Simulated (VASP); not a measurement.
OSZICAR of a VASP run on EuS (rock salt):

File OSZICAR:
```
       N       E                     dE             d eps       ncg     rms          rms(c)
DAV:   1     0.769469142493E+02    0.76947E+02   -0.59550E+03   456   0.111E+03
DAV:   2    -0.592334882507E+00   -0.77539E+02   -0.73168E+02   658   0.297E+02
DAV:   3    -0.713282709875E+01   -0.65405E+01   -0.63379E+01   735   0.664E+01
DAV:   4    -0.724909690656E+01   -0.11627E+00   -0.11612E+00   706   0.752E+00
DAV:   5    -0.725032358097E+01   -0.12267E-02   -0.12259E-02   714   0.772E-01    0.122E+01
DAV:   6    -0.693242098400E+01    0.31790E+00   -0.99114E-01   696   0.563E+00    0.875E+00
DAV:   7    -0.694511902745E+01   -0.12698E-01   -0.15719E-01   768   0.262E+00    0.335E+00
DAV:   8    -0.694939257499E+01   -0.42735E-02   -0.19400E-02   599   0.981E-01    0.165E-01
DAV:   9    -0.694976375983E+01   -0.37118E-03   -0.10337E-03   658   0.310E-01    0.125E-01
DAV:  10    -0.695004808964E+01   -0.28433E-03   -0.50451E-04   545   0.147E-01    0.771E-02
DAV:  11    -0.695003278251E+01    0.15307E-04   -0.10750E-04   720   0.761E-02    0.166E-02
DAV:  12    -0.695003371406E+01   -0.93155E-06   -0.33890E-06   545   0.149E-02
   1 F= -.69500337E+01 E0= -.69500337E+01  d E =-.695003E+01
       N       E                     dE             d eps       ncg     rms          rms(c)
DAV:   1    -0.749531320869E+01   -0.54528E+00   -0.10127E+01   596   0.315E+01    0.650E+00
DAV:   2    -0.710096382811E+01    0.39435E+00   -0.68181E-01   655   0.522E+00    0.236E+00
DAV:   3    -0.700722161788E+01    0.93742E-01   -0.18632E-01   678   0.368E+00    0.150E+00
DAV:   4    -0.699885067669E+01    0.83709E-02   -0.11090E-02   719   0.137E+00    0.997E-01
DAV:   5    -0.699659373223E+01    0.22569E-02   -0.76477E-03   699   0.104E+00    0.240E-01
DAV:   6    -0.699653931547E+01    0.54417E-04   -0.49996E-04   699   0.167E-01    0.304E-02
DAV:   7    -0.699654090910E+01   -0.15936E-05   -0.86431E-06   697   0.301E-02    0.122E-02
DAV:   8    -0.699654064851E+01    0.26059E-06   -0.58575E-07   355   0.700E-03
   2 F= -.69965406E+01 E0= -.69965406E+01  d E =-.465069E-01
       N       E                     dE             d eps       ncg     rms          rms(c)
DAV:   1    -0.702932914902E+01   -0.32788E-01   -0.55255E-01   625   0.729E+00    0.141E+00
DAV:   2    -0.700785766952E+01    0.21471E-01   -0.37428E-02   652   0.122E+00    0.585E-01
DAV:   3    -0.700261513286E+01    0.52425E-02   -0.10597E-02   684   0.879E-01    0.285E-01
DAV:   4    -0.700214490697E+01    0.47023E-03   -0.68606E-04   719   0.335E-01    0.197E-01
DAV:   5    -0.700205804294E+01    0.86864E-04   -0.33069E-04   702   0.211E-01    0.588E-02
DAV:   6    -0.700205098884E+01    0.70541E-05   -0.30882E-05   702   0.394E-02    0.455E-03
DAV:   7    -0.700205067999E+01    0.30885E-06   -0.38797E-07   349   0.753E-03
   3 F= -.70020507E+01 E0= -.70020507E+01  d E =-.520170E-01
```

### Question
Which electronic solver shows in the log?

### Answer
It is blocked Davidson (ALGO = Normal, or the opening steps of other solvers). The INCAR had ALGO = Normal.

### Question
Can the final energy be trusted as converged?

### Answer
Self-consistency was reached. It stopped with EDIFF = 1E-6, NELM = 100, NSW = 60 and EDIFFG = -0.01 after 3 ionic steps (optB86b-vdW, plane waves, VASP's PBE PAW potentials (set 64)). The 4f electrons are frozen in the core of the lanthanide potential, so 4f levels, which can set the real gap, and their magnetism are missing. Energy and stress use the plane-wave basis of the starting cell.

The compound is EuS in the rock salt structure. This run relaxes it. Symmetry was kept, so distortions that lower it aren't found.
